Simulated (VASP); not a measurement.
## Driving VASP from ASE on SbPd

Do ASE scripts that read SbPd from different structure formats give one answer, and do several routes find one equilibrium volume? All runs use PBEsol. Left out of this account: 1 further run (self-consistent run: a reference on another mesh). The start is a cell from a database of measured crystal structures.

Calculated with VASP 6.6.1; PBEsol; plane waves and PAW (Sb, Pd).

This is a report of a sequence of runs, with most program output left out.

### Step 1. Starting point

It takes space group P6_3/mmc (No. 194, hexagonal). Conventional cell: a = 4.075 Å, b = 4.075 Å, c = 5.591 Å, α = 90.00°, β = 90.00°, γ = 120.00°. Nearest to Sb lie 6 Pd at 2.74 Å. Nearest to Pd lie 6 Sb at 2.74 Å and 2 Pd at 2.80 Å. Farther neighbours are not listed.

### Step 2. Self-consistent run (PBEsol, through ASE)

A single point through ASE, with the structure read from an extended xyz file.

The input, run.py:

```python
import numpy as np
from ase.calculators.vasp import Vasp
from ase.io import read
from ase.dft.bandgap import bandgap

atoms = read('SbPd.xyz')

calc = Vasp(
    xc='pbesol',
    pp='PBE',
    prec='Accurate',
    encut=400,
    ediff=1e-06,
    nelm=100,
    ismear=-1,
    sigma=0.05,
    lreal=False,
    algo='Normal',
    nbands=21,
    lasph=True,
    lorbit=11,
    lwave=False,
    lcharg=False,
    kpar=4,
    isif=2,
    pp_version='64',
    setups={'Sb': '', 'Pd': ''},
    kpts=(9, 9, 6),
    gamma=True,
    txt='vasp.out',
)
atoms.calc = calc

print("energy (eV):", round(atoms.get_potential_energy(), 6))
print("Fermi level (eV):", round(calc.get_fermi_level(), 4))
print("forces (eV/A):")
print(np.round(atoms.get_forces(), 4))
print("stress (GPa, Voigt, tension positive):", np.round(atoms.get_stress() * 160.21766, 3))
gap, p1, p2 = bandgap(calc, direct=False)
print("gap on the mesh (eV):", round(gap, 4))
```

The input, SbPd.xyz:

```xyz
4
Lattice="4.0753000000 0.0000000000 0.0000000000 -2.0376500000 3.5293133280 0.0000000000 0.0000000000 0.0000000000 5.5910000000" Properties=species:S:1:pos:R:3 pbc="T T T"
Sb    -0.0000000002      2.3528755521      1.3977500000
Sb     2.0376500002      1.1764377759      4.1932500000
Pd     0.0000000000      0.0000000000      0.0000000000
Pd     0.0000000000      0.0000000000      2.7955000000
```

The projector-augmented-wave data sets are Sb and Pd (PBE family, release 64).

On the command line:

```
> export ASE_VASP_COMMAND="mpirun -np 4 vasp_std"
> python run.py
```

Run time: 22 s. Hardware: 4 MPI ranks of Intel Xeon Platinum 8488C (Sapphire Rapids), shared host; peak memory 0.78 GiB; 76 s of CPU time.

The PAW data sets were made with PBE, which is usual practice but a small mismatch for other functionals.

This step gave:

```yaml
electronic_steps: 13
electrons: 30
bands: 21
irreducible_k_points: 48
symmetry_operations: 24
free_energy_toten: -22.91 eV
energy_at_zero_smearing: -22.90 eV
fermi_energy: 9.464 eV
pressure: 0.03298 GPa
metallic: yes
```

The pressure is 0.03 GPa and the largest force 0.000 eV/Å.

### Step 3. A single point (PBEsol, through ASE)

The single point through ASE, with the structure read from a CIF with its space group. The mesh changes to 8×8×5, so this is no clean test of the format.

Edit run.py of step 2 so:

```diff
@@ -5,3 +5,3 @@
 
-atoms = read('SbPd.xyz')
+atoms = read('SbPd.cif')
 
@@ -27,3 +27,3 @@
     setups={'Sb': '', 'Pd': ''},
-    kpts=(9, 9, 6),
+    kpts=(8, 8, 5),
     gamma=True,
```

The input, SbPd.cif:

```cif
data_SbPd
_cell_length_a 4.07530000
_cell_length_b 4.07530000
_cell_length_c 5.59100000
_cell_angle_alpha 90.00000000
_cell_angle_beta 90.00000000
_cell_angle_gamma 120.00000000
_space_group_name_H-M_alt 'P6_3/mmc'
_space_group_name_Hall '-P 6c 2c'
_space_group_IT_number 194
loop_
_space_group_symop_operation_xyz
'x,y,z'
'-x,-y,-z'
'x-y,x,z+1/2'
'-x+y,-x,-z+1/2'
'-y,x-y,z'
'y,-x+y,-z'
'-x,-y,z+1/2'
'x,y,-z+1/2'
'-x+y,-x,z'
'x-y,x,-z'
'y,-x+y,z+1/2'
'-y,x-y,-z+1/2'
'-y,-x,-z+1/2'
'y,x,z+1/2'
'-x,-x+y,-z'
'x,x-y,z'
'-x+y,y,-z+1/2'
'x-y,-y,z+1/2'
'y,x,-z'
'-y,-x,z'
'x,x-y,-z+1/2'
'-x,-x+y,z+1/2'
'x-y,-y,-z'
'-x+y,y,z'
loop_
_atom_site_label
_atom_site_type_symbol
_atom_site_symmetry_multiplicity
_atom_site_Wyckoff_symbol
_atom_site_fract_x
_atom_site_fract_y
_atom_site_fract_z
_atom_site_occupancy
Sb1 Sb 2 c 0.3333333333 0.6666666667 0.2500000000 1
Pd1 Pd 2 a 0.0000000000 0.0000000000 0.0000000000 1
```

Wall time 16 s (4 MPI ranks); peak memory 0.71 GiB.

The k-mesh is coarse for a metal.

Numbers from this step:

```yaml
irreducible_k_points: 30
free_energy_toten: -22.89 eV
energy_at_zero_smearing: -22.88 eV
fermi_energy: 9.497 eV
pressure: 0.1898 GPa
```

The energy lies +5.08 meV an atom from the first script, on another mesh.

### Step 4. Full relaxation (PBEsol, through ASE)

Properties are meant for the cell that this level of theory prefers, so cell and atoms are relaxed first (ISIF = 3) until forces and stress are small; EDIFFG sets the threshold.

The input, run.py:

```python
import numpy as np
from ase.calculators.vasp import Vasp
from ase import Atoms

atoms = Atoms(['Sb', 'Sb', 'Pd', 'Pd'],
              cell=[[4.0753, 0.0, 0.0], [-2.03765, 3.52931333, 0.0], [0.0, 0.0, 5.591]],
              scaled_positions=[[0.33333333, 0.66666667, 0.25], [0.66666667, 0.33333333, 0.75], [0.0, 0.0, 0.0], [0.0, 0.0, 0.5]],
              pbc=True)

calc = Vasp(
    xc='pbesol',
    pp='PBE',
    prec='Accurate',
    encut=400,
    ediff=1e-06,
    nelm=100,
    ismear=-1,
    sigma=0.05,
    lreal=False,
    algo='Normal',
    nbands=21,
    lasph=True,
    lorbit=11,
    lwave=False,
    lcharg=False,
    kpar=4,
    ibrion=2,
    nsw=60,
    isif=3,
    ediffg=-0.01,
    pp_version='64',
    setups={'Sb': '', 'Pd': ''},
    kpts=(9, 9, 6),
    gamma=True,
    txt='vasp.out',
)
atoms.calc = calc

print("energy (eV):", round(atoms.get_potential_energy(), 6))
print("Fermi level (eV):", round(calc.get_fermi_level(), 4))
print("forces (eV/A):")
print(np.round(atoms.get_forces(), 4))
print("stress (GPa, Voigt, tension positive):", np.round(atoms.get_stress() * 160.21766, 3))
print("cell (A, degrees):", np.round(atoms.cell.cellpar(), 4))
print("volume (A^3):", round(atoms.get_volume(), 4))
print("positions:")
print(np.round(atoms.get_scaled_positions(), 5))
```

Run time: 64 s. Hardware: 4 MPI ranks; peak memory 0.81 GiB; 4.1 min of CPU time.

The run keeps the 24 symmetry operations of its start, so it cannot find a distortion of lower symmetry.

Relaxation path:

```csv
step,energy less that of the first step (eV),largest force (eV/Å),pressure (GPa),volume (Å³)
1,0.0000,0.0000,0.03,80.42
2,-0.0006,0.0000,-0.05,80.46
3,-0.0007,0.0000,-0.11,80.51
4,-0.0008,0.0000,-0.10,80.50
5,-0.0007,0.0000,0.12,80.34
6,-0.0008,0.0000,0.00,80.44
```

```csv
"conventional cell, symmetrised",before,after,change
a (Å),4.075,4.086,+0.3 %
b (Å),4.075,4.086,+0.3 %
c (Å),5.591,5.564,-0.5 %
volume (Å³/atom),20.10,20.11,+0.0 %
```

Final coordinates:

```cif
data_structure
_symmetry_space_group_name_H-M 'P 1'
_symmetry_Int_Tables_number 1
_cell_length_a 4.0856
_cell_length_b 4.0856
_cell_length_c 5.5645
_cell_angle_alpha 90.000
_cell_angle_beta 90.000
_cell_angle_gamma 120.000
_cell_volume 80.44
loop_
_atom_site_label
_atom_site_type_symbol
_atom_site_fract_x
_atom_site_fract_y
_atom_site_fract_z
_atom_site_occupancy
Sb1 Sb 0.33333 0.66667 0.25000 1
Sb2 Sb 0.66667 0.33333 0.75000 1
Pd3 Pd 0.00000 0.00000 0.00000 1
Pd4 Pd 0.00000 0.00000 0.50000 1
```

This step gave:

```
irreducible k points            : 48
free energy (TOTEN)             : -22.91 eV
energy at zero smearing         : -22.90 eV
Fermi energy                    : 9.455 eV
pressure                        : -0.003570 GPa
SCF cycles over all ionic steps : 41
```

It ends with forces that vanish by symmetry and a pressure of 0.00 GPa.

### Step 5. Energy against volume, from ASE (PBEsol)

An ASE loop scales the volume and fits the energies, which gives the bulk modulus from energies alone.

The input, run.py:

```python
import numpy as np
from ase.calculators.vasp import Vasp
from ase.io import read
from ase.eos import EquationOfState
from ase.units import GPa

atoms = read('SbPd.cif')

calc = Vasp(
    xc='pbesol',
    pp='PBE',
    prec='Accurate',
    encut=400,
    ediff=1e-06,
    nelm=100,
    ismear=-1,
    sigma=0.05,
    lreal=False,
    algo='Normal',
    nbands=21,
    lasph=True,
    lorbit=11,
    lwave=False,
    lcharg=False,
    kpar=4,
    isif=2,
    pp_version='64',
    setups={'Sb': '', 'Pd': ''},
    kpts=(9, 9, 6),
    gamma=True,
    txt='vasp.out',
)
atoms.calc = calc

cell, volumes, energies = atoms.get_cell(), [], []
for x in [0.94, 0.96, 0.98, 1.0, 1.02, 1.04, 1.06]:
    atoms.set_cell(cell * x ** (1 / 3), scale_atoms=True)
    volumes.append(atoms.get_volume())
    energies.append(atoms.get_potential_energy())
    print(f"{x:.2f}  V = {volumes[-1]:.4f} A^3  E = {energies[-1]:.6f} eV")
v0, e0, b0 = EquationOfState(volumes, energies, eos="birchmurnaghan").fit()
print(f"V0 = {v0:.4f} A^3  E0 = {e0:.6f} eV  B0 = {b0 / GPa:.2f} GPa")
```

The input, SbPd.cif:

```cif
data_SbPd
_cell_length_a 4.07530000
_cell_length_b 4.07530000
_cell_length_c 5.59100000
_cell_angle_alpha 90.00000000
_cell_angle_beta 90.00000000
_cell_angle_gamma 120.00000000
_space_group_name_H-M_alt 'P1'
_space_group_name_Hall 'P 1'
_space_group_IT_number 1
loop_
_space_group_symop_operation_xyz
'x,y,z'
loop_
_atom_site_label
_atom_site_type_symbol
_atom_site_symmetry_multiplicity
_atom_site_Wyckoff_symbol
_atom_site_fract_x
_atom_site_fract_y
_atom_site_fract_z
_atom_site_occupancy
Sb1 Sb 1 a 0.3333333333 0.6666666667 0.2500000000 1
Sb2 Sb 1 a 0.6666666667 0.3333333333 0.7500000000 1
Pd1 Pd 1 a 0.0000000000 0.0000000000 0.0000000000 1
Pd2 Pd 1 a 0.0000000000 0.0000000000 0.5000000000 1
```

The job ended after 2.3 min (4 MPI ranks; peak memory 0.81 GiB; 8.6 min of CPU time).

This step gave:

```
bulk modulus                  : 122.8 GPa
equilibrium volume of the fit : 20.14 Å³/atom
```

The fitted volume lies +0.14 % from the relaxed one.

### Step 6. BFGS in ASE (PBEsol)

Here ASE drives the relaxation and calls VASP for forces and stress at each step.

The input, run.py:

```python
import numpy as np
from ase.calculators.vasp import Vasp
from ase import Atoms
from ase.optimize import BFGS
from ase.filters import FrechetCellFilter

atoms = Atoms(['Sb', 'Sb', 'Pd', 'Pd'],
              cell=[[4.0753, 0.0, 0.0], [-2.03765, 3.52931333, 0.0], [0.0, 0.0, 5.591]],
              scaled_positions=[[0.33333333, 0.66666667, 0.25], [0.66666667, 0.33333333, 0.75], [0.0, 0.0, 0.0], [0.0, 0.0, 0.5]],
              pbc=True)

calc = Vasp(
    xc='pbesol',
    pp='PBE',
    prec='Accurate',
    encut=400,
    ediff=1e-06,
    nelm=100,
    ismear=-1,
    sigma=0.05,
    lreal=False,
    algo='Normal',
    nbands=21,
    lasph=True,
    lorbit=11,
    lwave=False,
    lcharg=False,
    kpar=4,
    isif=2,
    pp_version='64',
    setups={'Sb': '', 'Pd': ''},
    kpts=(9, 9, 6),
    gamma=True,
    txt='vasp.out',
)
atoms.calc = calc

BFGS(FrechetCellFilter(atoms)).run(fmax=0.02, steps=30)
print("cell (A, degrees):", np.round(atoms.cell.cellpar(), 4))
print("volume (A^3):", round(atoms.get_volume(), 4))
print("energy (eV):", round(atoms.get_potential_energy(), 6))
print("Fermi level (eV):", round(calc.get_fermi_level(), 4))
print("forces (eV/A):")
print(np.round(atoms.get_forces(), 4))
print("stress (GPa, Voigt, tension positive):", np.round(atoms.get_stress() * 160.21766, 3))
```

Wall time 57 s (4 MPI ranks); peak memory 0.78 GiB; 3.5 min of CPU time.

Numbers from this step:

- optimizer steps: 2
- volume after bfgs: 20.12 Å³/atom

### Step 7. A single point (PBEsol, through ASE), changed input

A single point gives energy, forces and stress at these settings. Some settings are moved from the usual, to see what they do.

Edit run.py of step 6 so:

```diff
@@ -3,4 +3,3 @@
 from ase import Atoms
-from ase.optimize import BFGS
-from ase.filters import FrechetCellFilter
+from ase.dft.bandgap import bandgap
 
@@ -22,3 +21,3 @@
     algo='Normal',
-    nbands=21,
+    nbands=17,
     lasph=True,
@@ -37,5 +36,2 @@
 
-BFGS(FrechetCellFilter(atoms)).run(fmax=0.02, steps=30)
-print("cell (A, degrees):", np.round(atoms.cell.cellpar(), 4))
-print("volume (A^3):", round(atoms.get_volume(), 4))
 print("energy (eV):", round(atoms.get_potential_energy(), 6))
@@ -45 +41,3 @@
 print("stress (GPa, Voigt, tension positive):", np.round(atoms.get_stress() * 160.21766, 3))
+gap, p1, p2 = bandgap(calc, direct=False)
+print("gap on the mesh (eV):", round(gap, 4))
```

Run time: 18 s. Hardware: 4 MPI ranks; peak memory 0.76 GiB.

This step gave:

```yaml
bands: 17
fermi_energy: 9.464 eV
pressure: 0.02861 GPa
```

The pressure is 0.03 GPa and the largest force 0.000 eV/Å.

### Step 8. Side by side

| run | atoms | mesh | energy (eV/atom) | pressure (GPa) |
| --- | --- | --- | --- | --- |
| ASE, structure read from an extended xyz file | 4 | 9×9×6 | -5.72533 | 0.033 |
| ASE, structure read from a CIF with its space group | 4 | 8×8×5 | -5.72026 | 0.190 |

### Step 9. Outcome

* energy, ASE, structure read from an extended xyz file: -5.72533 eV/atom
* energy, ASE, structure read from a CIF with its space group: -5.72026 eV/atom
* volume from VASP's own relaxation: 20.11 Å³/atom
* volume from the fit of the ASE volume loop: 20.14 Å³/atom
* volume from BFGS in ASE: 20.12 Å³/atom

With the structure read from a CIF with its space group, ASE's run differs from the first script by +5.1 meV an atom, which comes from its other mesh. The routes to the equilibrium volume agree within 0.14 %. VASP's relaxation keeps the plane waves of its start, while ASE starts VASP afresh at each cell, and a loop at fixed shape can't relax anything but the volume.

[Lines on the potential files, build, host, timing and source positions are cut from VASP's logs without a mark.]

[Logs are printed without paths, hosts, clocks, repeated set-up lines and the standing remarks that a program may print on its own settings, such as how far it seeks lower states.]

[Hosts, paths, dates, database ids (printed as entryN), source tags and the programs' standing remarks are cut or masked in the printed files.]

[A measured line is paired with the nearest computed mode of its activity, which favours agreement.]

[In band tables of VASP the shares of atoms and orbitals are scaled to a sum of 1 inside the atoms' spheres.]
